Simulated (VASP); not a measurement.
A cell of PbSe (rock salt) near equilibrium:

```
PbSe
1.0
    0.00000     3.04994     3.04994
    3.04994     0.00000     3.04994
    3.04994     3.04994     0.00000
Pb Se
1 1
Direct
  0.00000   0.00000   0.00000
  0.50000   0.50000   0.50000
```

Level of theory: PBEsol GGA, VASP's PBE PAW potentials (set 64) (plane waves; VASP).

Unless said otherwise, spin-orbit coupling is left out, though it shifts the bands of the heavy elements here.

| run | ΔE (meV/atom) | σxx | σyy | σzz | largest shear component, with its sign (GPa) | gap (eV) |
|---|---|---|---|---|---|---|
| as it is | 0.0 | 0.08 | 0.08 | 0.08 | 0.00 | 0.17 |
| after one change | 1.4 | 0.06 | 0.06 | 0.04 | -0.49 | 0.02 |
Stress is in GPa, positive when the cell is compressed; gaps are those on the k-mesh, and 0.00 means metallic.

### Question
Which change was made?
A) uniaxial strain of +0.5 % along x
B) uniaxial strain of +4.0 % along x
C) isotropic strain of -1.5 %
D) shear strain γ_xy = +3.0 %

### Answer
D, shear strain γ_xy = +3.0 %

The compound is PbSe in the rock salt structure.
